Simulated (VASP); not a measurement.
Write the native input for VASP 6.6.1 that does the following.

| Quantity | Value |
| --- | --- |
| Task | single point |
| Functional | PBE |
| Dispersion | D3(BJ) |
| Potentials or basis | VASP PAW PBE potentials, release 64 (Ni, C) |
| Cutoff | 520 eV |
| k mesh | 12 × 12 × 1 |
| Occupations | fermi-dirac, width 0.05 eV |
| Spin | collinear spin, ferromagnetic start |
| Starting moments | [1.0, 1.0, 1.0, 1.0, 1.0, 0.0, 0.0] μB |
| Further INCAR settings | ALGO = Normal; EDIFF = 1e-07 |

The structure of Ni5C2 lies in POSCAR:

```
Ni5C2
1.0
    2.4920000000      0.0000000000      0.0000000000
   -1.2460000000      2.1581353062      0.0000000000
    0.0000000000      0.0000000000     23.8360000000
Ni C
5 2
Direct
    0.0000000000      0.0000000000      0.2726967612
    0.3333333333      0.6666666667      0.3580298708
    0.6666666667      0.3333333333      0.4433629804
    0.0000000000      0.0000000000      0.5286960899
    0.3333333333      0.6666666667      0.6140291995
    0.3333333333      0.6666666667      0.7273032388
    0.6666666667      0.3333333333      0.7273032388
```

The cell was built by a generator and needn't be a form met in nature.

The input as run:

INCAR

```
SYSTEM = Ni5C2
PREC     = Accurate       ! precision mode
ENCUT    = 520            ! plane-wave cutoff, eV
EDIFF    = 1E-7           ! SCF threshold, eV
ISMEAR   = -1             ! smearing method
SIGMA    = 0.05           ! smearing width, eV
LREAL    = .False.        ! projectors in reciprocal space
LASPH    = .True.         ! aspherical terms in the spheres
NELM     = 150            ! most SCF steps
ALGO     = Normal         ! electronic algorithm
ISIF     = 2              ! what is computed and relaxed
LWAVE    = .False.        ! write WAVECAR
LCHARG   = .False.        ! write CHGCAR
ISPIN    = 2              ! spin polarisation
MAGMOM   = 1 1 1 1 1 0 0  ! initial moments
LORBIT   = 11             ! projections on sites
LMAXMIX  = 4              ! l up to which the mixer works
GGA      = PE             ! functional
IVDW     = 12             ! dispersion correction
```

KPOINTS

```
Automatic mesh
0
Gamma
  12 12 1
  0 0 0
```

Potentials or basis: VASP PAW PBE potentials, release 64 (Ni, C).

Run with:

```sh
$ cat potpaw_PBE.64/Ni/POTCAR potpaw_PBE.64/C/POTCAR > POTCAR
$ mpirun -np 1 vasp_std > vasp.out
```

Results of the run:

```json
{
  "Largest force": "0.281 eV/Å",
  "Band gap on the k mesh": "none (metal or under the smearing width)",
  "Net moment": "3.44 μB per cell",
  "Site moments": "Ni +0.71, +0.72, +0.69, +0.68; C -0.01, +0.01 μB",
  "Valence electrons inside the program's atomic spheres": "Ni 9.16, 9.29, 9.30, 9.20; C 2.61",
  "Dispersion energy per atom": "-0.320 eV"
}
```

It took 12 min on 1 thread of Intel(R) Xeon(R) Platinum 8488C (Sapphire Rapids) (shared host), peak memory 0.37 GiB.
